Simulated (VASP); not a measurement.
Write the native input for VASP 6.6.1 that does the following.

| Property | Result |
| --- | --- |
| Task | single point |
| Functional | PBE |
| Potentials or basis | VASP PAW PBE potentials, release 64 (F, Ba_sv, Pb_d) |
| Cutoff | 520 eV |
| k mesh | 2 × 3 × 3 |
| Occupations | fermi-dirac, width 0.05 eV |
| Spin | no spin polarisation |
| Dipole correction | no |
| Further INCAR settings | LREAL = Auto; ALGO = Fast; EDIFF = 1e-06; NBANDS = 76 |

The structure of Ba2Pb2F11 (a cell with a defect) lies in POSCAR:

```
Ba2Pb2F11
1.0
   10.0647490000     -0.0102870000     -0.0299090000
   -0.6035760000      4.9219660000      0.0085270000
   -0.6124920000     -0.6569660000      5.0122840000
F Ba Pb
11 2 2
Direct
    0.1352520495      0.2722973320      0.8532418303
    0.4110432091      0.2735371346      0.3084452996
    0.9053778176      0.1974136036      0.2325865014
    0.1298301982      0.8814541740      0.2892507551
    0.6390456176      0.8741068967      0.3245214569
    0.3548702810      0.7405692896      0.1274195518
    0.8552837573      0.7172278789      0.1273580826
    0.3672825796      0.1459032254      0.7026169981
    0.8735771468      0.1244111941      0.7076061461
    0.0594494028      0.7165534694      0.6666010986
    0.5629471033      0.7148260584      0.7387254719
    0.2444725017      0.4972400426      0.5000558552
    0.7671896819      0.4963081097      0.4736844235
    0.0108842090      0.9686587040      0.9926149003
    0.5068528388      0.0273011850      0.0150030733
```

The cell was built by a generator and needn't be a form met in nature.

One way to write it, as run:

INCAR

```
SYSTEM = Ba2Pb2F11
  ALGO = Fast
  EDIFF = 1E-6
  ENCUT = 520
  GGA = PE
  ISIF = 2
  ISMEAR = -1
  LASPH = .TRUE.
  LCHARG = .FALSE.
  LREAL = Auto
  LWAVE = .FALSE.
  NBANDS = 76
  NELM = 100
  PREC = Accurate
  SIGMA = 0.05
```

KPOINTS

```
k-points
0
G
  2 3 3
  0 0 0
```

Potentials or basis: VASP PAW PBE potentials, release 64 (F, Ba_sv, Pb_d).

Command:

```bash
$ cat potpaw_PBE.64/F/POTCAR potpaw_PBE.64/Ba_sv/POTCAR potpaw_PBE.64/Pb_d/POTCAR > POTCAR
$ mpirun -np 1 vasp_std > vasp.out
```

Results of the run:

```
Pressure               : 9.3 GPa
Largest force          : 3.542 eV/Å
Band gap on the k mesh : none (metal or under the smearing width)
```

Caveat: the k mesh is coarse (spacing up to 0.43 Å⁻¹), so the values aren't converged; an odd number of electrons without spin polarisation forces a metal; a magnetic or distorted state may lie lower.

Run time: 6 min on 1 thread of Intel(R) Xeon(R) 6975P-C (Granite Rapids), on a shared host, peak memory 0.41 GiB.
